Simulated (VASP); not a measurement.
VASP runs on a hypothetical, very dense Ge cell (space group Fd-3m, but not the diamond structure) share one base input (PBE GGA, plane waves, VASP's PBE PAW potentials (set 64)) and change the settings named in each case.

KPOINTS:
```
Automatic mesh
0
Gamma
 5 5 5
```

### INCAR
```
! general
SYSTEM  = Ge
PREC    = Accurate
ENCUT   = 300   ! plane-wave cut-off (eV)
LREAL   = .False.   ! projection in real space or not
LASPH   = .True.   ! aspherical one-centre terms

! electronic loop
EDIFF   = 1E-6
NELM    = 100
ALGO    = Normal   ! blocked Davidson
LMAXMIX = 4   ! l cut-off of mixed one-centre charges

! smearing
ISMEAR  = 0   ! Gaussian
SIGMA   = 0.1   ! width (eV)

! functional
GGA     = PE   ! PBE

! ions
ISIF    = 2   ! forces and stress, cell fixed

! output
LWAVE   = .False.
LCHARG  = .False.
```

POSCAR:
```
Ge
1
    0.0000000000     2.8320650000     2.8320650000
    2.8320650000     0.0000000000     2.8320650000
    2.8320650000     2.8320650000     0.0000000000
Ge
4
Direct
  0.6250000000   0.6250000000   0.6250000000
  0.1250000000   0.6250000000   0.6250000000
  0.6250000000   0.6250000000   0.1250000000
  0.6250000000   0.1250000000   0.6250000000
```

POTCAR, in this order: Ge_d (PBE.64 set). Program: vasp_std.

| change | E(σ→0) (eV/atom) | pressure (GPa) | −TS (eV) |
|---|---|---|---|
| base run | 2.3958 | 282.96 | -0.0034 |
| GGA removed, POTCAR Ge_d (LDA.64 set) | 1.0258 | 267.01 | -0.0034 |
| GGA_COMPAT = .FALSE., LNONCOLLINEAR = .TRUE., LSORBIT = .TRUE., MAGMOM = 0.0 0.0 0.0 0.0 0.0 0.0 0.0 0.0 0.0 0.0 0.0 0.0, program vasp_ncl | 2.3852 | 282.81 | -0.0034 |
| KPOINTS 2×2×2 Γ-centred mesh | 2.8611 | 271.69 | -0.0691 |
 Energies of different potentials or functionals have different zeros.  At 300 eV the pressure can carry a Pulay error.

Left out are runs that ran out of time, are held back, or changed the cell or the kind of run, fixed moments of cells without a moment, rows past the twelfth, gaps on odd meshes, pressures of charged cells and columns that move by less than the noise.

The structure comes from a Ge entry of the Crystallography Open Database whose atomic sites are evidently wrong: the primitive cell holds four atoms on a pyrochlore lattice, where diamond-structure Ge has two. Hence the huge pressures and positive energies, which say nothing about real Ge. The atoms are so close that their PAW spheres overlap, which adds an error of its own. The cell was not relaxed at this level, its lattice was scaled by up to 2.5 %.
